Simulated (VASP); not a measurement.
All values below come from r2SCAN meta-GGA, VASP's PBE PAW potentials (set 64) (plane waves; VASP). For the first row: Numerical set-up: 400 eV cut-off, 10×10×10 Γ-centred mesh, tetrahedra with Blöchl corrections, potentials Ge_d Pt.

```csv
system,energy (eV/atom)
"GePt₃ (hypothetical cell, relaxed from the D03 structure, space group Fm-3m)",-42.1508
Ge (diamond),-13.8670
Pt (fcc),-51.4995
```

The references are the elements' solids at the same level; no temperature or zero-point terms are added.   Spin-orbit coupling is left out, which may matter for a small formation energy, as Pt is heavy.

**Question.** What is the formation energy per atom of GePt$_{3}$ in this hypothetical D03 structure?

**Answer.** The references average (1×(-13.8670) + 3×(-51.4995))/4 = -42.0914 eV, so the formation energy is -42.1508 − (-42.0914) = -0.059 eV/atom.
